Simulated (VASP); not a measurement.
A 63-atom supercell of BN (zinc blende) holds B vacancy in charge state +1. It is relaxed twice in a fixed cell: without spin polarisation, and with spin polarisation and the total moment held at 2 μB. In the unpolarised run the smearing leaves defect levels partly filled, so it isn't a true singlet, and an open-shell singlet wasn't tried. Level of theory: PBE GGA, VASP's PBE PAW potentials (set 64) (plane waves; VASP). Run with PREC = Normal, LREAL = Auto, ISYM = 0, NELECT = 252.0, EDIFF = 1E-5, 400 eV cut-off, 1×1×1 Γ-centred mesh, Gaussian smearing of 0.050 eV, potentials B N.

The cell is charged, with a uniform compensating background. The supercell is sampled at Γ alone, which is coarse: total energies, pressure and levels can be off, energies of defects by several tenths of an eV.

Q: Which of these two states lies lower, and by how much?

A: The state with 2 μB lies lower than the unpolarised one, by 0.39 eV (energies extrapolated to zero smearing).

The cell is a supercell with a defect, built from BN (zinc blende).
